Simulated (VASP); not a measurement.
Computed with PBE GGA, VASP's PBE PAW potentials (set 64) (plane waves; VASP 6.6.1).

The input files of a VASP run:

**INCAR**
```
PREC = Accurate
LCHARG = F
LREAL = F
GGA = PE
LMAXMIX = 4   ! l cut-off of mixed one-centre charges
ISMEAR = 1   ! Methfessel-Paxton
ALGO = Normal   ! blocked Davidson
SIGMA = 0.1
SYSTEM = TiN
ISIF = 2   ! forces and stress, cell fixed
NELM = 100   ! most electronic steps
LASPH = T
LWAVE = F
ENCUT = 600   ! plane-wave cut-off (eV)
EDIFF = 1E-7   ! SCF stop (eV)
```

POSCAR:
```
TiN
1
   -0.0000000000     2.1243941029     2.1243941029
    2.1243941029    -0.0000000000     2.1243941029
    2.1243941029     2.1243941029     0.0000000000
Ti N
1 1
Direct
  0.0176520919  -0.0176520919   0.0176520919
  0.5000000000   0.5000000000   0.5000000000
```

KPOINTS:
```
Regular mesh
0
gamma
  14 14 14
```

POTCAR, in this order: Ti_sv N (PBE.64 set). Program: vasp_std.

Output

File OSZICAR:
```
       N       E                     dE             d eps       ncg     rms          rms(c)
DAV:   1     0.150076353976E+03    0.15008E+03   -0.94394E+03  5856   0.187E+03
DAV:   2    -0.105503636820E+02   -0.16063E+03   -0.15420E+03  6140   0.445E+02
DAV:   3    -0.240437830459E+02   -0.13493E+02   -0.13104E+02  7160   0.124E+02
DAV:   4    -0.247607423571E+02   -0.71696E+00   -0.71455E+00  8272   0.274E+01
DAV:   5    -0.247781726780E+02   -0.17430E-01   -0.17428E-01  7440   0.388E+00    0.184E+01
DAV:   6    -0.199167652671E+02    0.48614E+01   -0.31828E+01  7268   0.721E+01    0.658E+00
DAV:   7    -0.196408728333E+02    0.27589E+00   -0.35772E+00  7008   0.246E+01    0.493E+00
DAV:   8    -0.196650890679E+02   -0.24216E-01   -0.85415E-01  6324   0.135E+01    0.260E+00
DAV:   9    -0.196135433910E+02    0.51546E-01   -0.13284E-01  6512   0.572E+00    0.119E+00
DAV:  10    -0.196078746705E+02    0.56687E-02   -0.73865E-02  6272   0.413E+00    0.477E-01
DAV:  11    -0.196066718764E+02    0.12028E-02   -0.58690E-03  6980   0.114E+00    0.144E-01
DAV:  12    -0.196065421524E+02    0.12972E-03   -0.87223E-04  7772   0.459E-01    0.354E-02
DAV:  13    -0.196065421469E+02    0.54790E-08   -0.72912E-05  7360   0.111E-01    0.137E-02
DAV:  14    -0.196065421118E+02    0.35088E-07   -0.75578E-06  6488   0.363E-02    0.307E-03
DAV:  15    -0.196065421788E+02   -0.66937E-07   -0.44891E-07  6656   0.905E-03
   1 F= -.19606542E+02 E0= -.19606332E+02  d E =-.631407E-03
```

### OUTCAR
```
------------------------ aborting loop because EDIFF is reached ----------------------------------------
  FORCE on cell =-STRESS in cart. coord.  units (eV):
  Direction    XX          YY          ZZ          XY          YZ          ZX
  --------------------------------------------------------------------------------------
  Total        0.0094517      0.2840784      0.0094517     -0.0000000      0.0000000      0.0000000
  in kB        0.7897448     23.7363280      0.7897448     -0.0000000      0.0000000      0.0000000
  external PRESSURE =       8.4386058 kB  Pullay stress =       0.0000000 kB
  volume of cell :       19.17
      direct lattice vectors                 reciprocal lattice vectors
     0.000000000  2.124394103  2.124394103    -0.235361226  0.235361226  0.235361226
     2.124394103  0.000000000  2.124394103     0.235361226 -0.235361226  0.235361226
     2.124394103  2.124394103  0.000000000     0.235361226  0.235361226 -0.235361226
 POSITION                                       TOTAL-FORCE (eV/Angst)
 -----------------------------------------------------------------------------------
      2.12439      0.07500      2.12439         0.000000     -0.771574      0.000000
      2.12439      2.12439      2.12439         0.000000      0.771574      0.000000
 -----------------------------------------------------------------------------------
    total drift:                               -0.000000      0.000107     -0.000000
  FREE ENERGIE OF THE ION-ELECTRON SYSTEM (eV)
  ---------------------------------------------------
  free  energy   TOTEN  =       -19.6065421788 eV

  energy  without entropy=      -19.6059107722  energy(sigma->0) =      -19.60633171
```
(Selected blocks of OUTCAR.)

The compound is TiN in the rock salt structure. This cell was strained or had an atom moved on purpose. The electron count is odd and the run is not spin-polarised, which forces a metal.
